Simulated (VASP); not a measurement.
Given:

```xyz
2
Lattice="0.0000 2.8585 2.8585 2.8585 0.0000 2.8585 2.8585 2.8585 0.0000" Properties=species:S:1:pos:R:3 pbc="T T T"
Na     0.0000     0.0000     0.0000
Cl     2.8585     2.8585     2.8585
```

These are revTPSS meta-GGA, VASP's PBE PAW potentials (set 64) (plane waves; VASP) values and carry that method's errors. Numerical set-up: 520 eV cut-off, 8×8×8 Γ-centred mesh, Gaussian smearing of 0.050 eV, potentials Na_pv Cl.

Question: The job: NaCl (rock salt), 2 atoms, revTPSS, static run, 520 eV, 8×8×8 Γ-centred mesh. Roughly how much core time does it take on a busy server core?

Answer: About 40 core-seconds (one run on a shared machine, a rough figure). It had 29 irreducible k-points, 11 bands, up to 1283 plane waves and 17 electronic steps.

The compound is NaCl in the rock salt structure. This cell is one point of a volume scan, at 1.03 of the reference volume.
